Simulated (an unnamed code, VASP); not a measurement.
## GeSe2 in two plane-wave programs

Aim: how closely do two programs agree when they are given the same cell, functional and k mesh? The cell is taken from a series of runs on this material, whose earlier steps may have relaxed, scaled, displaced or heated it; both programs get it as it stands.

Program: the unnamed code. Level of theory: plane waves, with VASP 6.6.1 beside it; PBE. Results are calculated unless marked as measured.

## (1) Set-up

The cell holds 3 atoms: 1 Ge and 2 Se. Its edges and angles: a = 3.534 Å, b = 3.481 Å, c = 30.460 Å, α = 90.0°, β = 90.0°, γ = 120.5°. Vacuum lies along c.

## (2) the unnamed code: zone-centre phonons, PBE

The unnamed code runs on its PAW soft_1 files.

Second derivatives magnify differences that forces hide, and they need a tight electronic threshold.

input.yaml

```yaml
crystal:
  lattice:
    - [3.5341328992, 0.0, 0.0]
    - [-1.7670664496, 2.9994358937, 0.0]
    - [0.0, 0.0, 30.46]
  atoms:
    - { symbol: Ge, position: [0.3328182116, 0.6656364232, 0.3282994091] }
    - { symbol: Se, position: [0.6669242275, 0.3338484551, 0.3839118569] }
    - { symbol: Se, position: [0.6669242275, 0.3338484551, 0.2726869613] }
  periodic: [true, true, false]
kpoints:
  mp_grid: { grid: [15, 15, 1] }
hamiltonian:
  xc: pbe
  pseudopotentials: { kind: paw, paw: { folder: soft_1 } }
scf:
  occupations: { method: methfessel_paxton, width: 0.2 }
output:
  eigenvalues: true
phonons:
  method: dfpt
```

Run with:

```console
> dft run input.yaml --threads 4 --pin off --max-ram 16384MiB --backend cpu --events-out ev --progress --plain --runs-dir out
```

Numbers of over 12 decimals in the logs are rounded to 6 here.

The program printed:

```text
Warning: crystal.symmetry: narrowed to the stabiliser of the run's FFT grids — unitary ops 4 → 2. A phonons.method: dfpt run fills in the rows of the dynamical matrix that it does not solve by its symmetry operations, which is exact only for operations that map its FFT grids onto themselves: filled in by any other, the frequencies could depend on the order in which like atoms are typed, or, by more than the grids' own error, on where the crystal sits among the grids' points. Excluded: 2 operations. The run can therefore solve more perturbations, solve them on more k-points, or both, and cost more. [rest of the remark cut]
Engine: dft, aarch64-unknown-linux-gnu
Pseudopotentials: kind: paw
Pseudopotential: Ge, paw, valence charge 14, recommended cutoff 420 eV (normal), soft_1/Ge.paw
Pseudopotential: Se, paw, valence charge 16, recommended cutoff 420 eV (normal), soft_1/Se.paw
Functional definition: PBE
  parameter kappa = 0.804
  parameter beta = 0.066725
  exchange = pbe_x(kappa = kappa, mu = beta*pi^2/3)
  correlation = pbe_c(beta = beta)
Crystal: 3 atoms, lattice volume = 322.888 Å³
Basis set: ecut = 420 eV, 6263 PW (Γ), exchange–correlation on 48×48×432 points (8 copies of the dense FFT grid, shifted against one another)
Bands: 28, of which v1, the nominal top of the filled ones, is band 23 counted from 1 (22 counted from 0)
Symmetry: 4 space group operations
k-points: 64 of 225 (irreducible under 2 space group operations, time reversal used)
Non-local potential: Ge, projectors of the file, l = 0: 2, l = 1: 2, l = 2: 3, l = 3: 1
Non-local potential: Se, projectors of the file, l = 0: 2, l = 1: 2, l = 2: 3, l = 3: 1
PAW form: soft (Blöchl's): semilocal exchange-correlation on the pseudo side does not see the compensation charge
PAW one-centre angular grid: Ge, 590 points (default); XC on 64 Gauss nodes
PAW one-centre angular grid: Se, 590 points (default); XC on 64 Gauss nodes
Initial density: superposition of atomic densities (neutral atoms: chi_scale 0, normalization atom)
Initial wavefunctions: pseudopotential atomic-orbital guess
Functional: x = pbe(κ = 0.804, μ = 0.219515), c = pbe(β = 0.066725)
iter 1 solved again at ethr=1.17e-3 eV; its pass at ethr=3.10e-3 eV (dr2=5.38e-1 eV) is discarded
SCF iter   1: F=—  HF=-15232.793497 eV  |F-HF|=—  |Δ(HF+E_count)|=         —  Δρ=1.28e-2  dr2=5.40e-1  ethr=1.17e-3  ⟨swp⟩=1.7  Hψ=12781  notcnv=0
preconditioner: auto → LDOS  [metal: Δε(μ)=0.053 eV  Ē_g=9.803 eV  σ=0.200 eV  W_gap=0.22  n_scr=18 (ndim 8)  ℏωp=8.3 eV  f_vac=0.762  D(μ)=1.32/eV (n_scr^D=8)  β→1.0]
SCF iter   2: F=—  HF=-15232.686451 eV  |F-HF|=—  |Δ(HF+E_count)|=   1.07e-1  S|Δr|=    0.00e0  Δρ=3.94e-3  dr2=6.20e-2  ethr=1.17e-3  ⟨swp⟩=4.0  Hψ=3583  notcnv=0
SCF iter   3: F=—  HF=-15232.671529 eV  |F-HF|=—  |Δ(HF+E_count)|=   1.49e-2  S|Δr|=    0.00e0  Δρ=1.33e-3  dr2=9.74e-3  ethr=1.35e-4  ⟨swp⟩=3.2  Hψ=4320  notcnv=0  defer=19
SCF iter   4: F=—  HF=-15232.666326 eV  |F-HF|=—  |Δ(HF+E_count)|=   5.20e-3  S|Δr|=    0.00e0  Δρ=3.89e-4  dr2=7.02e-4  ethr=2.12e-5  ⟨swp⟩=2.6  Hψ=2878  notcnv=0  defer=19
SCF iter   5: F=—  HF=-15232.666124 eV  |F-HF|=—  |Δ(HF+E_count)|=   2.01e-4  S|Δr|=    0.00e0  Δρ=9.31e-5  dr2=4.49e-5  ethr=1.53e-6  ⟨swp⟩=3.4  Hψ=3797  notcnv=0  defer=19
SCF iter   6: F=—  HF=-15232.666113 eV  |F-HF|=—  |Δ(HF+E_count)|=   1.15e-5  S|Δr|=    0.00e0  Δρ=3.24e-5  dr2=4.74e-6  ethr=9.77e-8  ⟨swp⟩=3.7  Hψ=4223  notcnv=0  defer=19
SCF iter   7: F=—  HF=-15232.666117 eV  |F-HF|=—  |Δ(HF+E_count)|=   4.08e-6  S|Δr|=    0.00e0  Δρ=6.71e-6  dr2=1.50e-7  ethr=1.03e-8  ⟨swp⟩=3.1  Hψ=2833  notcnv=0  defer=19
SCF iter   8: F=—  HF=-15232.666153 eV  |F-HF|=—  |Δ(HF+E_count)|=   3.61e-5  S|Δr|=    0.00e0  Δρ=1.47e-6  dr2=1.03e-8  ethr=3.25e-10  ⟨swp⟩=3.4  Hψ=3594  notcnv=0  defer=19
SCF iter   9: F=—  HF=-15232.666153 eV  |F-HF|=—  |Δ(HF+E_count)|=   3.23e-8  S|Δr|=    0.00e0  Δρ=2.98e-7  dr2=6.04e-10  ethr=2.25e-11  ⟨swp⟩=3.2  Hψ=3770  notcnv=0  defer=19
SCF iter  10: F=—  HF=-15232.666153 eV  |F-HF|=—  |Δ(HF+E_count)|=   1.72e-9  S|Δr|=    0.00e0  Δρ=6.76e-8  dr2=1.24e-11  ethr=1.31e-12  ⟨swp⟩=3.9  Hψ=4227  notcnv=0  defer=19
SCF iter  11: F=-15232.666153 eV  HF=-15232.666153 eV  |F-HF|=1.38e-10  |Δ(HF+E_count)|=   1.15e-9  S|Δr|=    0.00e0  Δρ=1.45e-8  dr2=9.28e-13  ethr=1.00e-12  ⟨swp⟩=13.6  Hψ=11931  notcnv=0
SCF 1 converged in 11 iterations: F = -15232.666153 eV  dr2 = 9.28e-13
  greatest PAW one-centre occupation: 1.000 electrons in one spin orbital (limit 2), on the Se atom at site 2 (counted from 0), in its partial waves of l = 2
DFPT response loops at Γ: preconditioner auto → none (partly filled bands, converged f_vac=0.764); β = 0.50; Broyden in place of MSR1
SCF converged after 11 iterations
Stability not checked: this state was not tested for a lower state beside it, because cold or Methfessel-Paxton smearing, or corrected tetrahedra, fill the levels in a way that the test cannot read (fill_not_monotonic; see scf.lower_state_search)
Free energy (F): -15232.666153 eV
Harris-Foulkes:  -15232.666153 eV  (|F-HF|=1.38e-10)
Internal energy: -15232.670612 eV  (E = F + TS)
E sigma→0 (E₀):  -15232.667268 eV
Entropy (-TS):   0.004459 eV (1.486 meV/atom)
Fermi energy:    -5.519672 eV
Step filling:    the computed levels leave a gap of 0.0223 eV = 0.1 smearing widths at the electron count; against every level under it full and every level over it empty, smearing changes F+E_penalty+E_count by +2.867 meV and its σ→0 estimate by +1.752 meV
--- Per-component energies (eV) ---
  E_band       = -1541.894947
  E_kinetic    = 312.074482
  E_local      = -113825.844831  (includes V_loc(G=0)·N_el)
  E_nonlocal   = -490.522894
  E_hartree    = 56687.300934
  E_xc         = -240.454709
  E_vxc        = -243.959614  (∫ρ·V_xc dr)
  E_paw        = -6273.693675  (= ΣΔE_a)
  E_vpaw       = -668.243136  (= ΣTr[D̂ρ^β])
  E_aug_tail   = -0.000735  (compensation charges beyond the density's cutoff)
  E_ewald      = 48598.470816
  E_smearing   = 0.004459  (= −TS)
  E_closure    = 0.000000  (closes the sum)
  Σ components = -15232.666153   (vs F -15232.666153, Δ=0.00e0)
--- Band table (eV; the first three rows and the last of 64) ---
  k-point 0: bands = [... 19 lower, -5.9402, -5.7998, -4.9483, -4.8276, -4.7758, -1.5328 (-1.5328°), -1.3382 (-1.3382°), -1.3099, ... 1 higher]
  k-point 1: bands = [... 19 lower, -6.4619, -6.0694, -5.2238, -5.0151, -4.3575, -1.5750 (-1.5750°), -1.4086 (-1.4086°), -1.0389, ... 1 higher]
  k-point 2: bands = [... 19 lower, -7.5211, -6.3923, -6.0712, -5.1945, -4.0691, -1.9565, -1.1321 (-1.1321°), -0.5804, ... 1 higher]
  k-point 63: bands = [... 19 lower, -9.5656, -9.2005, -7.2727, -6.2781, -4.9713, -2.5741, -0.5694, -0.2029, ... 1 higher]
  ° read free of the cell's end (the report's vacuum.weakly_bound_levels)
--- Phonons (Γ-DFPT): 9 representative perturbations + reference, on 64 of 225 k-points (Σ response iterations 31) ---
  ASR residual: 6.898e-5 → 0.000e0 eV/Å²; symmetrization residual: 8.338e-6 eV/Å²
  The last average, over the group as it would stand without the narrowing to the FFT grids, took up to 2.032e-5 eV/Å² of the zone centre's force constants
  ASR residual per site (eV/Å²): 4.00e-6 6.90e-5 3.28e-5
  Γ frequencies (cm⁻¹): -80.75 -78.22 0.00 0.00 0.00 133.15 138.30 168.14 176.78
  non-analytic LO–TO correction: not included (Born effective charges unavailable; polar crystals: no LO–TO splitting at Γ)
```

Run time: 2.3 min. Hardware: 4 threads of Arm Neoverse V1, shared host; peak memory 2.1 GiB.

In the SCF lines HF is the Harris–Foulkes energy and dr2 the Hartree energy of the density residual, in eV; the loop may stop once dr2 is under the threshold and the program's other checks hold. Hψ counts applications of the Hamiltonian.

[end of part 1 of 2]

[Lines on the potential files, build, host, timing and source positions are cut from VASP's logs without a mark.]

[Logs are printed without paths, hosts, clocks, repeated set-up lines and the standing remarks that a program may print on its own settings, such as how far it seeks lower states.]

[Hosts, paths, dates, database ids (printed as entryN), source tags and the programs' standing remarks are cut or masked in the printed files.]

[VASP runs that did not converge can be left out without a line of their own.]
